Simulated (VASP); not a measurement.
Computed with PBE GGA, VASP's PBE PAW potentials (set 64) (plane waves; VASP).

A VASP calculation is set up with these files.

File POSCAR:
```
In
1
   -1.6016740000     1.6498110000     2.5023430000
    1.6016740000    -1.6498110000     2.5023430000
    1.6016740000     1.6498110000    -2.5023430000
In
1
Direct
  0.0000000000   0.0000000000   0.0000000000
```

### KPOINTS
```
K-points
0
G
 14 14 14
```

### INCAR
```
# general
SYSTEM   =  In
PREC     =  Accurate
ENCUT    =  450
LREAL    =  .FALSE.
LASPH    =  .TRUE.

# electronic loop
EDIFF    =  1E-6
NELM     =  100
ALGO     =  Normal
LMAXMIX  =  4

# smearing
ISMEAR   =  1
SIGMA    =  0.1

# functional
GGA      =  PE

# ions
ISIF     =  2

# output
LWAVE    =  .FALSE.
LCHARG   =  .FALSE.
```

POTCAR, in this order: In_d (PBE.64 set). Program: vasp_std.

Unless said otherwise, spin-orbit coupling is left out, though it shifts the bands of the heavy elements here.

Predict the energy per atom (σ→0), pressure, band gap (on the k-mesh).

```json
{
  "energy per atom (σ→0)": "-2.556 eV/atom",
  "band gap (on the k-mesh)": "none (metal, semimetal or under 0.01 eV)",
  "pressure": "1.49 GPa"
}
```

OSZICAR:
```
...
DAV:   4    -0.258058050418E+01   -0.57406E-01   -0.57391E-01 10912   0.957E+00
DAV:   5    -0.258305089380E+01   -0.24704E-02   -0.24703E-02 10512   0.160E+00    0.224E+00
DAV:   6    -0.256065981813E+01    0.22391E-01   -0.43710E-02  9828   0.462E+00    0.112E+00
DAV:   7    -0.255634793037E+01    0.43119E-02   -0.13986E-02 10050   0.243E+00    0.253E-01
DAV:   8    -0.255608832498E+01    0.25961E-03   -0.80657E-04 10426   0.566E-01    0.319E-02
DAV:   9    -0.255609390522E+01   -0.55802E-05   -0.14793E-05 11510   0.570E-02    0.134E-02
DAV:  10    -0.255609471136E+01   -0.80613E-06   -0.11438E-06  6402   0.143E-02
   1 F= -.25560947E+01 E0= -.25560702E+01  d E =-.734253E-04
```

The crystal is In in a distorted bct structure: the cell is body-centred orthorhombic (b/a = 1.03), not indium's tetragonal ground state. The cell was not relaxed at this level. The run is one of a series of settings (ENCUT = 450 against the base run), some of them coarse on purpose.
